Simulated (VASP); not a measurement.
All values below come from LDA (Ceperley-Alder, Perdew-Zunger), VASP's LDA PAW potentials (set 64) (plane waves; VASP).

Gaps are without spin-orbit coupling.

Order these relaxed crystals by band gap, smallest first: CrO3, Amm2 (38); BaHfO3, Pm-3m (221); AlPO4, I-4 (82); Ga2Se3, Imm2 (44).

Ga2Se3, Imm2 (44) (0.49 eV), CrO3, Amm2 (38) (1.03 eV), BaHfO3, Pm-3m (221) (3.47 eV), AlPO4, I-4 (82) (5.66 eV)
